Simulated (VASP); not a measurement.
VASP 6 on Pt, 36 atoms, PBE, 400 eV, 3×3×1 Γ-centred mesh, vasp_std. Each run had one machine to itself; times are medians of up to 2 turns, which differed by up to 1 %. Differences under about 10 % mean little, and other builds and machines will differ.

INCAR of the first run: PREC = Normal; ENCUT = 400; EDIFF = 1E-12; NELM = 9; ALGO = Normal; LREAL = Auto; LASPH = .TRUE.; ISMEAR = 1; SIGMA = 0.1; GGA = PE; LMAXMIX = 6; LWAVE = .FALSE.; LCHARG = .FALSE.; ISYM = 0; NELMIN = 9

```
run       seconds an electronic step (mean of the last four of 9)  speed-up  parallel efficiency
--------  -------------------------------------------------------  --------  -------------------
16 ranks                                                      1.9       1.0                100 %
24 ranks                                                      2.0      0.96                 64 %
32 ranks                                                      2.0      0.98                 49 %
48 ranks                                                      2.1      0.92                 31 %
64 ranks                                                      2.5      0.77                 19 %
94 ranks                                                      [?]       [?]                  [?]
```

### Question
What belongs in the gaps?

### Answer

- 94 ranks, seconds an electronic step (mean of the last four of 9): 4.0
- 94 ranks, speed-up: 0.48
- 94 ranks, parallel efficiency: 8 %

Runs that failed, blew up or ran out of time are left out.

The cell is a thin slab with vacuum, built from a generated structure.
